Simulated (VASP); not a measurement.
Computed with HSE06 screened hybrid, VASP's PBE PAW potentials (set 64) (plane waves; VASP).

Input for VASP

File KPOINTS:
```
Automatic mesh
0
Gamma
5 5 1
0 0 0
```

**INCAR**
```
SIGMA = 0.1   # width (eV)
LREAL = .FALSE.   # projection in real space or not
ISYM = 3
LHFCALC = .TRUE.
AEXX = 0.25
LASPH = .TRUE.
LCHARG = .FALSE.
EDIFF = 1E-6
GGA = PE
LWAVE = .FALSE.
HFSCREEN = 0.2   # 1/Angstrom
LMAXMIX = 4
PRECFOCK = Fast
ALGO = Normal
NELM = 100   # most electronic steps
ISIF = 2   # forces and stress, cell fixed
ISMEAR = -1   # Fermi-Dirac
ENCUT = 210
PREC = Accurate
SYSTEM = ZrS2
```

POSCAR:
```
ZrS2
1
    3.5811290000     0.0000000000     0.0000000000
   -1.7905650000     3.1013490000     0.0000000000
    0.0000000000     0.0000000000    16.9473320000
Zr S
1 2
Direct
  0.0000000000   0.0000000000   0.5000000000
  0.3333330000   0.6666670000   0.5869560000
  0.6666670000   0.3333330000   0.4130440000
```

POTCAR, in this order: Zr_sv S (PBE.64 set). Program: vasp_std.

Output of the run:

File OSZICAR:
```
       N       E                     dE             d eps       ncg     rms          rms(c)
DAV:   1    -0.936741311164E+03   -0.93674E+03   -0.86108E+03   240   0.620E+02
DAV:   2    -0.103798075211E+04   -0.10124E+03   -0.10080E+03   216   0.190E+02
DAV:   3    -0.104813824248E+04   -0.10157E+02   -0.10146E+02   304   0.491E+01
DAV:   4    -0.104822712618E+04   -0.88884E-01   -0.88874E-01   224   0.530E+00
DAV:   5    -0.280599524123E+02    0.10202E+04   -0.53375E+00   232   0.205E+01    0.213E+01
DAV:   6    -0.252557482358E+02    0.28042E+01   -0.71322E+00   176   0.166E+01    0.131E+01
DAV:   7    -0.253648684950E+02   -0.10912E+00   -0.23645E+00   232   0.763E+00    0.815E+00
DAV:   8    -0.253551660333E+02    0.97025E-02   -0.16040E-01   216   0.239E+00    0.427E+00
DAV:   9    -0.253409124769E+02    0.14254E-01   -0.92163E-02   208   0.156E+00    0.205E+00
DAV:  10    -0.253409607949E+02   -0.48318E-04   -0.94000E-03   232   0.541E-01    0.117E+00
DAV:  11    -0.253389986997E+02    0.19621E-02   -0.11679E-03   256   0.249E-01    0.673E-01
DAV:  12    -0.253381746572E+02    0.82404E-03   -0.79744E-04   224   0.168E-01    0.353E-01
DAV:  13    -0.253376435174E+02    0.53114E-03   -0.14597E-04   240   0.770E-02    0.185E-01
DAV:  14    -0.253372755685E+02    0.36795E-03   -0.10533E-04   208   0.558E-02    0.101E-01
DAV:  15    -0.253370309302E+02    0.24464E-03   -0.52993E-05   216   0.352E-02    0.616E-02
DAV:  16    -0.253368633412E+02    0.16759E-03   -0.25385E-05   224   0.235E-02    0.418E-02
DAV:  17    -0.253367490161E+02    0.11433E-03   -0.15912E-05   216   0.168E-02    0.305E-02
DAV:  18    -0.253366713924E+02    0.77624E-04   -0.11153E-05   224   0.131E-02    0.240E-02
DAV:  19    -0.253366199041E+02    0.51488E-04   -0.81900E-06   216   0.107E-02    0.200E-02
DAV:  20    -0.253365876402E+02    0.32264E-04   -0.60630E-06   224   0.897E-03    0.173E-02
DAV:  21    -0.253365704922E+02    0.17148E-04   -0.45772E-06   216   0.764E-03    0.152E-02
DAV:  22    -0.253365655914E+02    0.49008E-05   -0.35499E-06   208   0.667E-03    0.137E-02
DAV:  23    -0.253365708026E+02   -0.52112E-05   -0.28601E-06   200   0.597E-03    0.124E-02
DAV:  24    -0.253365834321E+02   -0.12629E-04   -0.22969E-06   192   0.537E-03    0.115E-02
DAV:  25    -0.253366011923E+02   -0.17760E-04   -0.19218E-06   184   0.489E-03    0.106E-02
DAV:  26    -0.253366219938E+02   -0.20802E-04   -0.15930E-06   176   0.445E-03    0.988E-03
DAV:  27    -0.253366445587E+02   -0.22565E-04   -0.13810E-06   168   0.407E-03    0.927E-03
DAV:  28    -0.253366679605E+02   -0.23402E-04   -0.11418E-06   184   0.372E-03    0.870E-03
DAV:  29    -0.253366917569E+02   -0.23796E-04   -0.98594E-07   160   0.343E-03    0.817E-03
DAV:  30    -0.253367155285E+02   -0.23772E-04   -0.84061E-07   168   0.316E-03    0.770E-03
DAV:  31    -0.253367390468E+02   -0.23518E-04   -0.72839E-07   152   0.295E-03    0.725E-03
DAV:  32    -0.253367621992E+02   -0.23152E-04   -0.63681E-07   168   0.276E-03    0.684E-03
DAV:  33    -0.253367848280E+02   -0.22629E-04   -0.55220E-07   144   0.257E-03    0.644E-03
DAV:  34    -0.253368069223E+02   -0.22094E-04   -0.51089E-07   168   0.243E-03    0.610E-03
DAV:  35    -0.253368283467E+02   -0.21424E-04   -0.42633E-07   144   0.225E-03    0.574E-03
DAV:  36    -0.253368490024E+02   -0.20656E-04   -0.38959E-07   152   0.211E-03    0.544E-03
DAV:  37    -0.253368687651E+02   -0.19763E-04   -0.32625E-07   120   0.197E-03    0.512E-03
DAV:  38    -0.253368875364E+02   -0.18771E-04   -0.30932E-07   128   0.188E-03    0.484E-03
DAV:  39    -0.253369053281E+02   -0.17792E-04   -0.26291E-07   128   0.175E-03    0.458E-03
DAV:  40    -0.253369221796E+02   -0.16851E-04   -0.23946E-07   136   0.165E-03    0.433E-03
DAV:  41    -0.253369380091E+02   -0.15829E-04   -0.20410E-07   120   0.155E-03    0.408E-03
DAV:  42    -0.253369528260E+02   -0.14817E-04   -0.19045E-07   120   0.147E-03    0.387E-03
DAV:  43    -0.253369666997E+02   -0.13874E-04   -0.16416E-07   128   0.139E-03    0.365E-03
DAV:  44    -0.253369796638E+02   -0.12964E-04   -0.14622E-07   120   0.140E-03    0.345E-03
DAV:  45    -0.253369917790E+02   -0.12115E-04   -0.12804E-07   120   0.132E-03    0.326E-03
DAV:  46    -0.253370031152E+02   -0.11336E-04   -0.11855E-07   120   0.118E-03    0.309E-03
DAV:  47    -0.253370137335E+02   -0.10618E-04   -0.10290E-07   112   0.110E-03    0.291E-03
DAV:  48    -0.253370236979E+02   -0.99644E-05   -0.93894E-08    96   0.106E-03    0.275E-03
DAV:  49    -0.253370330525E+02   -0.93546E-05   -0.89612E-08   104   0.102E-03    0.260E-03
DAV:  50    -0.253370418371E+02   -0.87846E-05   -0.79181E-08   128   0.964E-04    0.246E-03
DAV:  51    -0.253370500939E+02   -0.82568E-05   -0.67109E-08    96   0.909E-04    0.232E-03
DAV:  52    -0.253370578569E+02   -0.77630E-05   -0.65898E-08   112   0.893E-04    0.220E-03
DAV:  53    -0.253370651649E+02   -0.73080E-05   -0.55345E-08   104   0.833E-04    0.208E-03
DAV:  54    -0.253370720512E+02   -0.68863E-05   -0.53294E-08   120   0.790E-04    0.197E-03
DAV:  55    -0.253370785546E+02   -0.65034E-05   -0.43593E-08    96   0.739E-04    0.185E-03
DAV:  56    -0.253370846915E+02   -0.61369E-05   -0.42425E-08   112   0.709E-04    0.176E-03
DAV:  57    -0.253370904972E+02   -0.58057E-05   -0.35565E-08    96   0.673E-04    0.166E-03
DAV:  58    -0.253370959885E+02   -0.54913E-05   -0.33998E-08   112   0.662E-04    0.157E-03
DAV:  59    -0.253371011848E+02   -0.51963E-05   -0.28804E-08    96   0.630E-04    0.148E-03
DAV:  60    -0.253371061006E+02   -0.49157E-05   -0.28212E-08   128   0.591E-04    0.140E-03
DAV:  61    -0.253371107568E+02   -0.46563E-05   -0.22616E-08    96   0.545E-04    0.132E-03
DAV:  62    -0.253371151641E+02   -0.44073E-05   -0.21839E-08   112   0.522E-04    0.125E-03
DAV:  63    -0.253371193362E+02   -0.41721E-05   -0.18339E-08    96   0.498E-04    0.118E-03
DAV:  64    -0.253371232828E+02   -0.39467E-05   -0.17433E-08   112   0.480E-04    0.112E-03
DAV:  65    -0.253371270150E+02   -0.37321E-05   -0.14851E-08    96   0.462E-04    0.106E-03
DAV:  66    -0.253371305361E+02   -0.35211E-05   -0.14420E-08   128   0.452E-04    0.100E-03
DAV:  67    -0.253371338543E+02   -0.33182E-05   -0.11801E-08    96   0.434E-04    0.944E-04
DAV:  68    -0.253371369772E+02   -0.31229E-05   -0.11539E-08   112   0.444E-04    0.893E-04
DAV:  69    -0.253371399137E+02   -0.29365E-05   -0.97551E-09    96   0.449E-04    0.844E-04
DAV:  70    -0.253371426703E+02   -0.27566E-05   -0.91954E-09   112   0.365E-04    0.798E-04
DAV:  71    -0.253371452544E+02   -0.25842E-05   -0.77428E-09    96   0.336E-04    0.754E-04
DAV:  72    -0.253371476726E+02   -0.24182E-05   -0.73827E-09   112   0.320E-04    0.713E-04
DAV:  73    -0.253371499334E+02   -0.22608E-05   -0.63542E-09    96   0.306E-04    0.674E-04
DAV:  74    -0.253371520437E+02   -0.21103E-05   -0.62138E-09   128   0.294E-04    0.639E-04
DAV:  75    -0.253371540120E+02   -0.19683E-05   -0.49893E-09    96   0.279E-04    0.602E-04
DAV:  76    -0.253371558441E+02   -0.18321E-05   -0.48441E-09   112   0.264E-04    0.570E-04
DAV:  77    -0.253371575494E+02   -0.17053E-05   -0.41957E-09    96   0.315E-04    0.538E-04
DAV:  78    -0.253371591343E+02   -0.15849E-05   -0.40030E-09   112   0.324E-04    0.509E-04
DAV:  79    -0.253371606058E+02   -0.14715E-05   -0.33770E-09    96   0.244E-04    0.481E-04
DAV:  80    -0.253371619707E+02   -0.13649E-05   -0.31883E-09   112   0.220E-04    0.455E-04
DAV:  81    -0.253371632357E+02   -0.12649E-05   -0.27404E-09    96   0.210E-04    0.430E-04
DAV:  82    -0.253371644072E+02   -0.11715E-05   -0.25988E-09   112   0.201E-04    0.407E-04
DAV:  83    -0.253371654908E+02   -0.10837E-05   -0.22692E-09    96   0.194E-04    0.384E-04
DAV:  84    -0.253371664929E+02   -0.10021E-05   -0.21309E-09    96   0.199E-04    0.363E-04
DAV:  85    -0.253371674183E+02   -0.92539E-06   -0.19282E-09   112   0.207E-04
   1 F= -.25337167E+02 E0= -.25337133E+02  d E =-.680632E-04
```

**OUTCAR**
```
------------------------ aborting loop because EDIFF is reached ----------------------------------------
  FORCE on cell =-STRESS in cart. coord.  units (eV):
  Direction    XX          YY          ZZ          XY          YZ          ZX
  --------------------------------------------------------------------------------------
  Total       -0.7519715     -0.7519716     -2.7060556      0.0000001      0.0000000      0.0000000
  in kB       -6.4008849     -6.4008862    -23.0343178      0.0000010      0.0000000      0.0000000
  external PRESSURE =     -11.9453630 kB  Pullay stress =       0.0000000 kB
  volume of cell :      188.22
      direct lattice vectors                 reciprocal lattice vectors
     3.581129000  0.000000000  0.000000000     0.279241546  0.161220211  0.000000000
    -1.790565000  3.101349000  0.000000000     0.000000000  0.322440332  0.000000000
     0.000000000  0.000000000 16.947332000     0.000000000  0.000000000  0.059006338
 POSITION                                       TOTAL-FORCE (eV/Angst)
 -----------------------------------------------------------------------------------
      0.00000      0.00000      8.47367        -0.000000      0.000000      0.000000
     -0.00000      2.06757      9.94734        -0.000000      0.000000      0.111791
      1.79057      1.03378      6.99999         0.000000     -0.000000     -0.111791
 -----------------------------------------------------------------------------------
    total drift:                               -0.000000      0.000000      0.000000
  FREE ENERGIE OF THE ION-ELECTRON SYSTEM (eV)
  ---------------------------------------------------
  free  energy   TOTEN  =       -25.3371674183 eV

  energy  without entropy=      -25.3370993551  energy(sigma->0) =      -25.33713339

  exchange ACFDT corr.  =         0.00000000  see jH, gK, PRB 81, 115126
```
(Selected blocks of OUTCAR.)

At this cut-off the stress carries a Pulay error, which pulls relaxed volumes low. The cell holds a wide vacuum, so values per volume refer to the whole cell.

The cell is a sheet with vacuum, built from a generated structure.
